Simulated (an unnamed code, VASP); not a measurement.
## Cross-check of AgW (Ag-W stack, (111) layers) between VASP and the unnamed code

Aim: how closely do two programs agree when they are given the same cell, functional and k mesh? The structure shown is the start of the unnamed-code relaxation below; VASP solves that cell, so the two are compared at the walk's first step.

Calculated with the unnamed code; plane waves, with VASP 6.6.1 beside it; LDA.

### 1. The structure

The cell holds 2 atoms: 1 Ag and 1 W. Cell: a = 2.684 Å, b = 2.684 Å, c = 28.397 Å, α = 90.0°, β = 90.0°, γ = 120.0°. It derives from AgW. Vacuum lies along c.

### 2. The unnamed code: relaxation, LDA

The unnamed code runs on its PAW soft_1 files.

The two programs are compared at the cell with which this relaxation starts, whose forces are those of its first step.

input.yaml

```yaml
crystal:
  lattice:
    - [2.6855021672, 0.0, 0.0]
    - [-1.3427510836, 2.3257130988, 0.0]
    - [0.0, 0.0, 28.3972661742]
  atoms:
    - { symbol: Ag, position: [0.0, 0.0, 0.1920676986] }
    - { symbol: W, position: [0.3333333333, 0.6666666667, 0.276239001] }
  periodic: [true, true, false]
kpoints:
  mp_grid: { grid: [12, 12, 1] }
hamiltonian:
  xc: lda
  pseudopotentials: { kind: paw, paw: { folder: soft_1 }, xc_functional: pbe }
scf:
  occupations: { method: methfessel_paxton, width: 0.2 }
output:
  forces: true
  stress: true
  eigenvalues: true
  write_density: true
  write_potential: true
  elf: true
  volumetric_format: npy
relax:
  adjacent_minimum: "off"
  f_tol: 0.001
  max_steps: 60
  cell: { stress_2d_tol: 0.002 }
```

On the command line:

```sh
> dft run input.yaml --threads 4 --pin off --max-ram 12288MiB --backend cpu --events-out ev --progress --plain --runs-dir out
```

Numbers of over 12 decimals in the logs are rounded to 6 here.

Output:

```text
Engine: dft, x86_64-unknown-linux-gnu
Pseudopotentials: kind: paw
Pseudopotential: Ag, paw, valence charge 19, recommended cutoff 420 eV (normal), soft_1/Ag.paw
Pseudopotential: W, paw, valence charge 14, recommended cutoff 420 eV (normal), soft_1/W.paw
Functional definition: SPW92
  exchange = slater_x
  correlation = pw_c
Crystal: 2 atoms, lattice volume = 177.361 Å³
Basis set: ecut = 420 eV, 3509 PW (Γ)
Bands: 21, of which v1, the nominal top of the filled ones, is band 17 counted from 1 (16 counted from 0)
Symmetry: 6 space group operations
Space group: P3m1 (ITA 156), of the structure as read, at distance tolerance 5.6e-5 Å
k-points: 19 of 144 (time reversal used)
Non-local potential: Ag, projectors of the file, l = 0: 3, l = 1: 2, l = 2: 2, l = 3: 1
Non-local potential: W, projectors of the file, l = 0: 3, l = 1: 2, l = 2: 2, l = 3: 1
PAW form: soft (Blöchl's): semilocal exchange-correlation on the pseudo side does not see the compensation charge
PAW frozen core: Ag, regenerated for the run's functional, and the local potential with it (the file was generated under x = pbe(κ = 0.804, μ = 0.219515), c = pbe(β = 0.066725))
PAW frozen core: W, regenerated for the run's functional, and the local potential with it (the file was generated under x = pbe(κ = 0.804, μ = 0.219515), c = pbe(β = 0.066725))
PAW one-centre angular grid: Ag, 590 points (default); XC on 64 Gauss nodes
PAW one-centre angular grid: W, 590 points (default); XC on 64 Gauss nodes
Initial density: superposition of atomic densities (neutral atoms: chi_scale 0, normalization atom)
Initial wavefunctions: pseudopotential atomic-orbital guess
Functional: x = slater, c = lda
SCF iter   1: F=—  HF=-17588.373344 eV  |F-HF|=—  |Δ(HF+E_count)|=         —  Δρ=5.91e-2  dr2=3.05e1  ethr=3.10e-3  ⟨swp⟩=13.5  Hψ=3406  notcnv=0
preconditioner: auto → LDOS  [insulator: Δε(μ)=0.243 eV  Ē_g=6.478 eV  σ=0.200 eV  W_gap=0.81  n_scr=18 (ndim 8)  ℏωp=11.5 eV  f_vac=0.756  D(μ)=1.05/eV (n_scr^D=8)  ε∞_Penn≈4.1  β→1.0]
SCF iter   2: F=—  HF=-17587.071920 eV  |F-HF|=—  |Δ(HF+E_count)|=    1.30e0  S|Δr|=    0.00e0  Δρ=2.67e-2  dr2=4.59e0  ethr=3.10e-3  ⟨swp⟩=4.3  Hψ=1343  notcnv=0  defer=3
SCF iter   3: F=—  HF=-17586.288480 eV  |F-HF|=—  |Δ(HF+E_count)|=   7.83e-1  S|Δr|=    0.00e0  Δρ=1.24e-2  dr2=1.24e0  ethr=3.10e-3  ⟨swp⟩=4.7  Hψ=1362  notcnv=0  defer=3
SCF iter   4: F=—  HF=-17586.180388 eV  |F-HF|=—  |Δ(HF+E_count)|=   1.08e-1  S|Δr|=    0.00e0  Δρ=6.03e-3  dr2=1.16e-1  ethr=3.10e-3  ⟨swp⟩=2.9  Hψ=811  notcnv=0  defer=3
SCF iter   5: F=—  HF=-17586.166991 eV  |F-HF|=—  |Δ(HF+E_count)|=   1.34e-2  S|Δr|=    0.00e0  Δρ=1.39e-3  dr2=9.86e-3  ethr=3.50e-4  ⟨swp⟩=3.6  Hψ=818  notcnv=0  defer=3
SCF iter   6: F=—  HF=-17586.166416 eV  |F-HF|=—  |Δ(HF+E_count)|=   5.75e-4  S|Δr|=    0.00e0  Δρ=4.45e-4  dr2=2.05e-3  ethr=2.99e-5  ⟨swp⟩=3.1  Hψ=837  notcnv=0  defer=3
SCF iter   7: F=—  HF=-17586.166300 eV  |F-HF|=—  |Δ(HF+E_count)|=   1.16e-4  S|Δr|=    0.00e0  Δρ=2.03e-4  dr2=1.97e-4  ethr=6.22e-6  ⟨swp⟩=2.8  Hψ=649  notcnv=0  defer=3
SCF iter   8: F=—  HF=-17586.166368 eV  |F-HF|=—  |Δ(HF+E_count)|=   6.75e-5  S|Δr|=    0.00e0  Δρ=1.29e-4  dr2=1.41e-4  ethr=5.96e-7  ⟨swp⟩=3.7  Hψ=869  notcnv=0  defer=3
SCF iter   9: F=—  HF=-17586.166357 eV  |F-HF|=—  |Δ(HF+E_count)|=   1.08e-5  S|Δr|=    0.00e0  Δρ=4.31e-5  dr2=1.18e-5  ethr=4.26e-7  ⟨swp⟩=1.5  Hψ=445  notcnv=0  defer=3
SCF iter  10: F=—  HF=-17586.166381 eV  |F-HF|=—  |Δ(HF+E_count)|=   2.35e-5  S|Δr|=    0.00e0  Δρ=1.34e-5  dr2=4.94e-7  ethr=3.57e-8  ⟨swp⟩=3.4  Hψ=817  notcnv=0  defer=3
[...]
SCF 1 converged in 13 iterations: F = -17586.166381 eV  dr2 = 6.83e-10
  greatest PAW one-centre occupation: 1.001 electrons in one spin orbital (limit 2), on the Ag atom at site 0 (counted from 0), in its partial waves of l = 0
[...]
SCF 4 converged in 6 iterations: F = -17586.166426 eV  dr2 = 1.24e-10
relax step   4: F+E_penalty+E_count = -17586.16642599 eV  Δ(F+E_penalty+E_count) = +9.126e-7 eV  max|allowed force component| = 4.643e-6 eV/Å  Δτ_max = 0.0001 Å  P = -0.002 N/m  Ω = 177.186 Å³  energy of the carried Pulay correction = +1.341e-5 eV  fix = [c, alpha, beta]  reactions: c -0.000 N/m  (6 SCF iters, dr2 threshold 6.34e-10 eV, accepted)
Initial wavefunctions: pseudopotential atomic-orbital guess (no wavefunctions were taken with the density)
[...]
eigensolver tolerance schedule: the retry pair's looser diagonalisation over-reported the residual by 40930.56 of it (diagonalisation noise at an unbounded share of the residual, at the tolerance the schedule requests for it); recorded, not acted on — ethr = c·dr2/N_el stays at c = 1.0e-1
SCF iter   2: F=—  HF=-17586.166410 eV  |F-HF|=—  |Δ(HF+E_count)|=   1.29e-6  S|Δr|=    0.00e0  Δρ=6.72e-6  dr2=6.93e-8  ethr=9.97e-11  ⟨swp⟩=7.9  Hψ=1975  notcnv=0
SCF iter   3: F=—  HF=-17586.166410 eV  |F-HF|=—  |Δ(HF+E_count)|=   3.39e-9  S|Δr|=    0.00e0  Δρ=3.45e-6  dr2=9.02e-9  ethr=9.97e-11  ⟨swp⟩=3.0  Hψ=725  notcnv=0
SCF iter   4: F=—  HF=-17586.166410 eV  |F-HF|=—  |Δ(HF+E_count)|=  8.66e-10  S|Δr|=    0.00e0  Δρ=2.54e-6  dr2=6.10e-9  ethr=2.73e-11  ⟨swp⟩=1.7  Hψ=516  notcnv=0
SCF iter   5: F=—  HF=-17586.166410 eV  |F-HF|=—  |Δ(HF+E_count)|=   1.63e-9  S|Δr|=    0.00e0  Δρ=1.19e-6  dr2=1.76e-9  ethr=1.85e-11  ⟨swp⟩=1.9  Hψ=620  notcnv=0
SCF iter   6: F=—  HF=-17586.166410 eV  |F-HF|=—  |Δ(HF+E_count)|=  2.58e-10  S|Δr|=    0.00e0  Δρ=8.93e-7  dr2=8.55e-10  ethr=5.32e-12  ⟨swp⟩=2.3  Hψ=648  notcnv=0
SCF iter   7: F=—  HF=-17586.166410 eV  |F-HF|=—  |Δ(HF+E_count)|=  1.89e-10  S|Δr|=    0.00e0  Δρ=4.07e-7  dr2=1.54e-10  ethr=2.59e-12  ⟨swp⟩=2.6  Hψ=655  notcnv=0
SCF iter   8: F=—  HF=-17586.166410 eV  |F-HF|=—  |Δ(HF+E_count)|=  2.18e-11  S|Δr|=    0.00e0  Δρ=4.58e-7  dr2=2.15e-10  ethr=4.67e-13 (applied; sched 1.00e-12)  ⟨swp⟩=3.3  Hψ=742  notcnv=0
SCF iter   9: F=—  HF=-17586.166410 eV  |F-HF|=—  |Δ(HF+E_count)|=  1.02e-10  S|Δr|=    0.00e0  Δρ=1.02e-7  dr2=1.19e-11  ethr=6.51e-13 (applied; sched 1.00e-12)  ⟨swp⟩=3.5  Hψ=836  notcnv=0
SCF iter  10: F=—  HF=-17586.166410 eV  |F-HF|=—  |Δ(HF+E_count)|=  7.28e-12  S|Δr|=    0.00e0  Δρ=1.39e-8  dr2=3.46e-13  ethr=3.59e-14 (applied; sched 1.00e-12)  ⟨swp⟩=3.7  Hψ=855  notcnv=0
SCF iter  11: F=-17586.166410 eV  HF=-17586.166410 eV  |F-HF|=7.28e-12  |Δ(HF+E_count)|=  1.46e-11  S|Δr|=    0.00e0  Δρ=5.48e-9  dr2=4.38e-14  ethr=1.00e-12  ⟨swp⟩=10.6  Hψ=2357  notcnv=0
SCF 5 converged in 11 iterations: F = -17586.166410 eV  dr2 = 4.38e-14
relax step   5: F+E_penalty+E_count = -17586.16641003 eV  Δ(F+E_penalty+E_count) = +1.595e-5 eV  max|allowed force component| = 1.780e-6 eV/Å  Δτ_max = 0.0000 Å  P = -0.002 N/m  Ω = 177.186 Å³  fix = [c, alpha, beta]  reactions: c -0.000 N/m  stress off target by 1.80e-3 N/m on what of the cell is left free  SCF on the basis re-selected at this cell (its energy is not comparable with the rows above)  (11 SCF iters)
basis re-selected at this cell: Δ(F+E_penalty+E_count) = +1.595e-5 eV, ΔP = +0.000 N/m vs the last step (what re-selecting the basis moved, of the pressure what is left beyond the Pulay correction that the steps carried, after the strain that the cell walked since its last selection, with what the two solves' SCF thresholds leave and, on support functions, any second-order correction that the steps lacked; it is no m [...]
WARN: The output density's exchange-correlation potential varies sharply where the density is thin. Do not read a vacuum level from v_tot or v_xc, or from such a field of the output density. On a cell that repeats whose density bears no net charge and no dipole along the vacuum's axis use v_es (v_loc + v_h of the components); under efield.dipole_correction with no amplitude use v_es + v_field, which holds any externa [...]
SCF converged after 11 iterations
Stability not checked: this state was not tested for a lower state beside it, because cold or Methfessel-Paxton smearing, or corrected tetrahedra, fill the levels in a way that the test cannot read (fill_not_monotonic; see scf.lower_state_search)
Free energy (F): -17586.166410 eV
Harris-Foulkes:  -17586.166410 eV  (|F-HF|=7.28e-12)
Internal energy: -17586.152148 eV  (E = F + TS)
E sigma→0 (E₀):  -17586.162844 eV
Entropy (-TS):   -0.014262 eV (-7.131 meV/atom)
Fermi energy:    -5.282545 eV
--- Per-component energies (eV) ---
  E_band       = -1134.214698
  E_kinetic    = 890.645061
  E_local      = -91950.824404  (includes V_loc(G=0)·N_el)
  E_nonlocal   = 19.920236
  E_hartree    = 45503.349265
  E_xc         = -423.029389
  E_vxc        = -431.402941  (∫ρ·V_xc dr)
  E_paw        = -12147.927979  (= ΣΔE_a)
  E_vpaw       = -669.251697  (= ΣTr[D̂ρ^β])
  E_aug_tail   = 0.000520  (compensation charges beyond the density's cutoff)
  E_ewald      = 40520.706485
  E_core_change = 1.008057  (= ΣΔE_core)
  E_smearing   = -0.014262  (= −TS)
  E_closure    = 0.000000  (closes the sum)
  Σ components = -17586.166410   (vs F -17586.166410, Δ=0.00e0)
--- Forces (eV/Å), atoms counted from 1 ---
  atom   1  Ag    -0.00000000    -0.00000000    -0.00010267
  atom   2  W      0.00000000     0.00000000    -0.00009910
  max |Σ_I F_I| component: 2.02e-4 eV/Å
--- 2D stress c σ (N/m, compression-positive) ---
       -0.001797       0.000000      -0.000000
        0.000000      -0.001797       0.000000
       -0.000000       0.000000      -0.000000
  P = ½ c Tr σ = -0.0018 N/m
--- Band table (eV; the first three rows and the last of 19) ---
  k-point 0: bands = [... 13 lower, -8.9366, -8.9366, -6.7086, -5.3984, -5.3984, -5.1873, -1.6379, -1.6379]
  k-point 1: bands = [... 13 lower, -9.2015, -8.9669, -6.4433, -5.6968, -5.2382, -5.0960, -1.7391, -1.6971]
  k-point 2: bands = [... 13 lower, -9.0897, -9.0505, -6.3311, -6.0238, -5.2359, -4.2113, -2.0051, -1.5249]
  k-point 18: bands = [... 13 lower, -6.3900, -6.2341, -6.1512, -6.1484, -3.8699, 1.0442, 1.2161, 1.5607]
--- Relaxed structure (4 steps of the walk, 4 accepted, 1 SCFs on fresh bases) ---
  F+E_penalty+E_count = -17586.16641003 eV   max|allowed force component| = 1.780e-6 eV/Å   (the final SCF, on the basis selected at the relaxed cell)
  cell:  # Å, volume = 177.1861 Å³
    - [2.684177, 0, 0]
    - [-1.342089, 2.324566, 0]
    - [0, 0, 28.3972661742]
  atoms:
    - { symbol: Ag, position: [0, -2.7755575615628904e-17, 0.192020] }
    - { symbol: W, position: [0.333333, 0.666667, 0.276287] }
```

Run time: 15 s. Hardware: 4 threads of Intel Xeon Platinum 8488C (Sapphire Rapids), shared host; peak memory 0.53 GiB.

In the SCF lines HF is the Harris–Foulkes energy and dr2 the Hartree energy of the density residual, in eV; the loop may stop once dr2 is under the threshold and the program's other checks hold. Hψ counts applications of the Hamiltonian.

(Part 1 of 2 ends here.)

[Lines on the potential files, build, host, timing and source positions are cut from VASP's logs without a mark.]

[Logs are printed without paths, hosts, clocks, repeated set-up lines and the standing remarks that a program may print on its own settings, such as how far it seeks lower states.]

[Hosts, paths, dates, database ids (printed as entryN), source tags and the programs' standing remarks are cut or masked in the printed files.]

[VASP runs that did not converge can be left out without a line of their own.]
